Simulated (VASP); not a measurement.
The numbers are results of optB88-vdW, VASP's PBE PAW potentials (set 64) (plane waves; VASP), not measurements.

VASP ran on this input.

INCAR:
```
AGGAC  =  0.0
ALGO  =  Normal
EDIFF  =  1E-7
EDIFFG  =  -0.01
ENCUT  =  520
GGA  =  BO
IBRION  =  2
ISIF  =  4
ISMEAR  =  0
LASPH  =  T
LCHARG  =  F
LMAXMIX  =  4
LREAL  =  F
LUSE_VDW  =  T
LWAVE  =  F
NELM  =  100
NSW  =  30
PARAM1  =  0.1833333333
PARAM2  =  0.22
PREC  =  Accurate
SIGMA  =  0.05
SYSTEM  =  CdI2
```

KPOINTS:
```
K-points
0
G
 6 6 4
```

File POSCAR:
```
CdI2
1.0
  2.1034529617  -3.6432876941   0.0000000000
  2.1034529617   3.6432876941   0.0000000000
  0.0000000000   0.0000000000   6.7802421789
Cd I
1 2
Cartesian
  0.0000000000   0.0000000000   0.0000000000
  2.1034529617   1.2144316602   1.7029476886
  2.1034529617  -1.2144316602   5.0772944903
```

POTCAR, in this order: Cd I (PBE.64 set). Program: vasp_std.

Output

File OUTCAR:
```
 ion  position               nearest neighbor table
   1  0.000  0.000  0.000-   2 2.97   3 2.97   3 2.97   2 2.97   3 2.97   2 2.97
   2  0.333  0.667  0.251-   1 2.97   1 2.97   1 2.97
   3  0.667  0.333  0.749-   1 2.97   1 2.97   1 2.97
  LATTYP: Found a hexagonal cell.
 ALAT       =     4.2069061772
 C/A-ratio  =     1.6116932238
 Subroutine PRICEL returns:
 Original cell was already a primitive cell.
 Subroutine GETGRP returns: Found 12 space group operations
The static configuration has the point symmetry D_3d.
The dynamic configuration has the point symmetry D_3d.
 Subroutine INISYM returns: Found 12 space group operations
 Subroutine IBZKPT returns following result:
 Found     24 irreducible k-points:

 Following reciprocal coordinates:
            Coordinates               Weight
  0.000000  0.000000  0.000000      1.000000
  0.166667  0.000000  0.000000      6.000000
  0.333333  0.000000  0.000000      6.000000
  0.500000  0.000000  0.000000      3.000000
  0.166667  0.166667  0.000000      6.000000
  0.333333  0.166667  0.000000     12.000000
  0.333333  0.333333  0.000000      2.000000
  0.000000  0.000000  0.250000      2.000000
  0.166667  0.000000  0.250000      6.000000
  0.000000  0.166667  0.250000      6.000000
  0.333333  0.000000  0.250000      6.000000
  0.000000  0.333333  0.250000      6.000000
  0.500000  0.000000  0.250000      6.000000
  0.166667  0.166667  0.250000     12.000000
  0.333333  0.166667  0.250000     12.000000
 -0.166667  0.500000  0.250000     12.000000
  0.333333  0.333333  0.250000      4.000000
  0.000000  0.000000  0.500000      1.000000
  0.166667  0.000000  0.500000      6.000000
  0.333333  0.000000  0.500000      6.000000
  0.500000  0.000000  0.500000      3.000000
  0.166667  0.166667  0.500000      6.000000
  0.333333  0.166667  0.500000     12.000000
  0.333333  0.333333  0.500000      2.000000
   k-points           NKPTS =     24   k-points in BZ     NKDIM =     24   number of bands    NBANDS=     17
   number of dos      NEDOS =    301   number of ions     NIONS =      3
   total plane-waves  NPLWV =  51200
   dimension x,y,z NGX =    32 NGY =   32 NGZ =   50
   dimension x,y,z NGXF=    64 NGYF=   64 NGZF=  100
   ions per type =               1   2
   PREC   = accura    normal or accurate (medium, high low for compatibility)
   ISTART =      0    job   : 0-new  1-cont  2-samecut
   ICHARG =      2    charge: 1-file 2-atom 10-const
   ISPIN  =      1    spin polarized calculation?
   LNONCOLLINEAR =      F non collinear calculations
   LSORBIT =      F    spin-orbit coupling
   INIWAV =      1    electr: 0-lowe 1-rand  2-diag
   ENCUT  =  520.0 eV  38.22 Ry    6.18 a.u.   7.82  7.82 12.61*2*pi/ulx,y,z
   NELM   =    100;   NELMIN=  2; NELMDL= -5     # of ELM steps
   EDIFF  = 0.1E-06   stopping-criterion for ELM
   LREAL  =      F    real-space projection
   NLSPLINE    = F    spline interpolate recip. space projectors
   LMAXMIX     =    4 max onsite mixed and CHGCAR
   VOSKOWN=      0    Vosko Wilk Nusair interpolation
   EDIFFG = -.1E-01   stopping-criterion for IOM
   NSW    =     30    number of steps for IOM
   NBLOCK =      1;   KBLOCK =     30    inner block; outer block
   IBRION =      2    ionic relax: 0-MD 1-quasi-New 2-CG
   NFREE  =      1    steps in history (QN), initial steepest desc. (CG)
   ISIF   =      4    stress and relaxation
   ISYM   =      2    0-nonsym 1-usesym 2-fastsym
   TEIN   =    0.0    initial temperature
   TEBEG  =    0.0;   TEEND  =   0.0 temperature during run
   SMASS  =  -3.00    Nose mass-parameter (am)
   PSTRESS=    0.0 pullay stress
   NELECT =      26.0000    total number of electrons
   EFERMI =   0.00;   METHOD = LEGACY
...
```

File OSZICAR:
```
       N       E                     dE             d eps       ncg     rms          rms(c)
DAV:   1     0.167459196532E+03    0.16746E+03   -0.11613E+04   816   0.131E+03
DAV:   2     0.101226453531E+02   -0.15734E+03   -0.15485E+03  1008   0.279E+02
DAV:   3     0.142620311865E+01   -0.86964E+01   -0.86842E+01   927   0.670E+01
DAV:   4     0.129388747350E+01   -0.13232E+00   -0.13230E+00  1227   0.796E+00
DAV:   5     0.129274840432E+01   -0.11391E-02   -0.11391E-02  1040   0.569E-01    0.693E+00
DAV:   6     0.161642598034E+01    0.32368E+00   -0.73848E-01   862   0.893E+00    0.568E+00
DAV:   7     0.163841580956E+01    0.21990E-01   -0.26550E-01   915   0.333E+00    0.210E+00
DAV:   8     0.163876857383E+01    0.35276E-03   -0.32847E-02   868   0.217E+00    0.429E-01
DAV:   9     0.163883048202E+01    0.61908E-04   -0.33315E-03   980   0.678E-01    0.146E-01
DAV:  10     0.163877669840E+01   -0.53784E-04   -0.33698E-04   884   0.208E-01    0.339E-02
DAV:  11     0.163876460113E+01   -0.12097E-04   -0.26108E-05  1044   0.487E-02    0.131E-02
DAV:  12     0.163876315626E+01   -0.14449E-05   -0.27932E-06  1001   0.175E-02    0.525E-03
DAV:  13     0.163876279102E+01   -0.36524E-06   -0.85309E-07   882   0.813E-03    0.158E-03
DAV:  14     0.163876284814E+01    0.57118E-07   -0.10806E-07   725   0.353E-03
   1 F= 0.16387628E+01 E0= 0.16387628E+01  d E =0.163876E+01
       N       E                     dE             d eps       ncg     rms          rms(c)
DAV:   1     0.162960393365E+01   -0.91589E-02   -0.51279E-01   816   0.336E+00    0.352E-01
DAV:   2     0.162783429614E+01   -0.17696E-02   -0.19780E-02   959   0.769E-01    0.137E-01
DAV:   3     0.162788869789E+01    0.54402E-04   -0.23118E-04   974   0.108E-01    0.948E-02
DAV:   4     0.162790813419E+01    0.19436E-04   -0.10188E-04   952   0.638E-02    0.283E-02
DAV:   5     0.162790861124E+01    0.47704E-06   -0.11183E-05   853   0.228E-02    0.133E-02
DAV:   6     0.162790868784E+01    0.76599E-07   -0.27136E-07   984   0.475E-03
   2 F= 0.16279087E+01 E0= 0.16279087E+01  d E =-.108542E-01
       N       E                     dE             d eps       ncg     rms          rms(c)
DAV:   1     0.162682402013E+01   -0.10846E-02   -0.29932E+00   816   0.809E+00    0.826E-01
DAV:   2     0.161628714088E+01   -0.10537E-01   -0.11772E-01   950   0.186E+00    0.339E-01
DAV:   3     0.161660550083E+01    0.31836E-03   -0.13898E-03   972   0.265E-01    0.240E-01
DAV:   4     0.161671634807E+01    0.11085E-03   -0.59254E-04   930   0.153E-01    0.748E-02
DAV:   5     0.161671459356E+01   -0.17545E-05   -0.65567E-05   869   0.545E-02    0.319E-02
DAV:   6     0.161671462191E+01    0.28351E-07   -0.16518E-06  1084   0.119E-02    0.208E-02
DAV:   7     0.161671504533E+01    0.42341E-06   -0.35278E-06   872   0.105E-02    0.150E-03
DAV:   8     0.161671509169E+01    0.46361E-07   -0.49547E-07   873   0.393E-03
   3 F= 0.16167151E+01 E0= 0.16167151E+01  d E =-.220478E-01
       N       E                     dE             d eps       ncg     rms          rms(c)
DAV:   1     0.161671360243E+01   -0.14429E-05   -0.39873E-03   817   0.295E-01    0.303E-02
DAV:   2     0.161670027038E+01   -0.13332E-04   -0.15036E-04   941   0.673E-02    0.119E-02
DAV:   3     0.161670077396E+01    0.50357E-06   -0.17775E-06  1003   0.957E-03    0.840E-03
DAV:   4     0.161670118876E+01    0.41480E-06   -0.76805E-07   935   0.562E-03    0.255E-03
DAV:   5     0.161670129146E+01    0.10271E-06   -0.82811E-08   452   0.201E-03    0.885E-04
DAV:   6     0.161670130561E+01    0.14144E-07   -0.71170E-09   415   0.695E-04
   4 F= 0.16167013E+01 E0= 0.16167013E+01  d E =-.220615E-01
       N       E                     dE             d eps       ncg     rms          rms(c)
DAV:   1     0.161148868422E+01   -0.52126E-02   -0.27974E-01   817   0.378E+00    0.374E-01
DAV:   2     0.161413183490E+01    0.26432E-02   -0.47202E-03   878   0.597E-01    0.200E-01
DAV:   3     0.161529188610E+01    0.11601E-02   -0.13388E-03   902   0.291E-01    0.868E-02
DAV:   4     0.161540787728E+01    0.11599E-03   -0.31482E-04   965   0.141E-01    0.280E-02
DAV:   5     0.161540689609E+01   -0.98119E-06   -0.17171E-05   945   0.387E-02    0.125E-02
DAV:   6     0.161540624513E+01   -0.65096E-06   -0.10787E-06   904   0.894E-03    0.489E-03
DAV:   7     0.161540603992E+01   -0.20521E-06   -0.21098E-07   723   0.379E-03    0.171E-03
DAV:   8     0.161540603787E+01   -0.20489E-08   -0.36008E-08   421   0.136E-03
   5 F= 0.16154060E+01 E0= 0.16154060E+01  d E =-.129527E-02
       N       E                     dE             d eps       ncg     rms          rms(c)
DAV:   1     0.160663903186E+01   -0.87670E-02   -0.58024E-01   819   0.545E+00    0.538E-01
DAV:   2     0.161208608402E+01    0.54471E-02   -0.97834E-03   862   0.854E-01    0.288E-01
DAV:   3     0.161448396522E+01    0.23979E-02   -0.27927E-03   895   0.425E-01    0.124E-01
DAV:   4     0.161471590009E+01    0.23193E-03   -0.64648E-04   958   0.204E-01    0.404E-02
DAV:   5     0.161471388198E+01   -0.20181E-05   -0.34357E-05   962   0.547E-02    0.186E-02
DAV:   6     0.161471245541E+01   -0.14266E-05   -0.23553E-06   913   0.128E-02    0.685E-03
DAV:   7     0.161471204827E+01   -0.40714E-06   -0.43555E-07   875   0.532E-03    0.269E-03
DAV:   8     0.161471203620E+01   -0.12071E-07   -0.73984E-08   528   0.194E-03
   6 F= 0.16147120E+01 E0= 0.16147120E+01  d E =-.198927E-02
```

File OUTCAR:
```
------------------------ aborting loop because EDIFF is reached ----------------------------------------
  FORCE on cell =-STRESS in cart. coord.  units (eV):
  Direction    XX          YY          ZZ          XY          YZ          ZX
  --------------------------------------------------------------------------------------
  Total        0.7985223      0.7985224      0.7971933     -0.0000000      0.0000000      0.0000000
  in kB       12.3110795     12.3110822     12.2905901     -0.0000000      0.0000000      0.0000000
  external PRESSURE =      12.3042506 kB  Pullay stress =       0.0000000 kB
  volume of cell :      103.92
      direct lattice vectors                 reciprocal lattice vectors
     2.120017343 -3.671978140  0.000000000     0.235847127 -0.136166388 -0.000000000
     2.120017343  3.671978140 -0.000000000     0.235847127  0.136166388  0.000000000
    -0.000000000 -0.000000000  6.674703480    -0.000000000  0.000000000  0.149819389
  FREE ENERGIE OF THE ION-ELECTRON SYSTEM (eV)
  ---------------------------------------------------
  free  energy   TOTEN  =         1.6147120362 eV

  energy  without entropy=        1.6147120362  energy(sigma->0) =        1.61471204

 reached required accuracy - stopping structural energy minimisation
```
(Selected blocks of OUTCAR.)

CONTCAR:
```
CdI2
   1.00000000000000
     2.1200173425634699   -3.6719781395378863    0.0000000000000000
     2.1200173425634699    3.6719781395378863   -0.0000000000000000
    -0.0000000000000000   -0.0000000000000000    6.6747034804542533
  Cd              I
     1     2
Direct
     0.0000000000000000    1.0000000000000000    0.0000000000000000
     0.3333330000000032    0.6666669999999968    0.2608217837855954
     0.6666669999999968    0.3333330000000032    0.7391782162144046
```

The compound is CdI2 in the 1T layered structure. This cell is one point of a volume scan, at 0.94 of the reference volume. Symmetry was kept, so distortions that lower it aren't found.
